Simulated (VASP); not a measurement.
Crystal: TiBrF3.

```
CELL_PARAMETERS angstrom
-3.00154 3.00154 3.99889
3.00154 -3.00154 3.99889
3.00154 3.00154 -3.99889
ATOMIC_POSITIONS crystal
Ti 0.25000 0.25000 0.00000
Ti 0.75000 0.75000 0.00000
Br 0.50000 0.00000 0.50000
Br 0.00000 0.50000 0.50000
F 0.75000 0.25000 0.50000
F 0.25000 0.75000 0.50000
F 0.73000 0.23000 0.96000
F 0.23000 0.27000 0.50000
F 0.27000 0.77000 0.04000
F 0.77000 0.73000 0.50000
```

The cell was built by a generator and needn't be a form met in nature.

| Property | Result |
| --- | --- |
| Program | VASP 6.6.1 |
| Task | relaxation of cell and atoms |
| Functional | PBE |
| Potentials or basis | VASP PAW PBE potentials, release 64 (Ti_sv, Br, F) |
| Cutoff | 520 eV |
| k mesh | 3 × 3 × 3 |
| Occupations | gaussian, width 0.15 eV |
| Spin | no spin polarisation |

At the start: pressure 27.2 GPa; volume 14.41 Å³/atom.

Task: How do energy, volume and symmetry change on relaxing?

Result: Over 16 steps the energy falls by 316.0 meV/atom and the volume is 18.80 Å³/atom (+30.5 %); space group I4/mcm (No. 140, to 0.05 Å).

Step by step:
```tsv
step	energy change (eV)	largest force (eV/Å)	pressure (GPa)	volume (Å³)
1	0.0000	0.0136	27.16	144.11
2	-2.4142	0.5144	-5.49	201.19
3	-2.6746	0.2576	1.07	182.37
4	-2.7987	0.4431	-0.76	185.54
5	-2.7992	0.4471	-0.15	184.51
6	-2.8619	0.5240	0.12	184.40
7	-3.0761	0.2414	0.88	184.00
8	-2.5475	2.6238	5.29	182.81
9	-3.1067	0.0340	1.03	183.87
10	-3.0984	0.5391	2.10	183.59
11	-3.1156	0.1830	1.57	183.76
12	-3.1402	0.3345	0.87	186.31
13	-3.1413	0.3687	0.80	186.85
14	-3.1539	0.1620	-0.20	188.24
15	-3.1548	0.1088	-0.51	188.68
16	-3.1595	0.0632	-0.36	188.01
```

Final structure:
```
Ti Br F
1.0
    -3.16151    3.16151    4.70242
     3.16151   -3.16151    4.70242
     3.16151    3.16151   -4.70242
Ti Br F
2 2 6
Direct
  0.25000 0.25000 0.00000
  0.75000 0.75000 0.00000
  0.50000 0.00000 0.50000
  0.00000 0.50000 0.50000
  0.75000 0.25000 0.50000
  0.25000 0.75000 0.50000
  0.71857 0.21857 0.93714
  0.21857 0.28143 0.50000
  0.28143 0.78143 0.06286
  0.78143 0.71857 0.50000
```

Caveat: the k mesh is coarse (spacing up to 0.49 Å⁻¹), so the values aren't converged; the volume moved by over 15 % at a fixed basis, so the end points are rough; the relaxation stopped at a loose force limit of 0.08 eV/Å, so its end isn't a converged minimum.

The PBE cell relaxation behind this (10 atoms in its input) needed 11 min of wall time on one MPI rank of Intel Xeon Platinum 8488C (Sapphire Rapids). Command: `mpirun -np 1 vasp_std > vasp.out`. The host was shared with other jobs, which can slow a run.
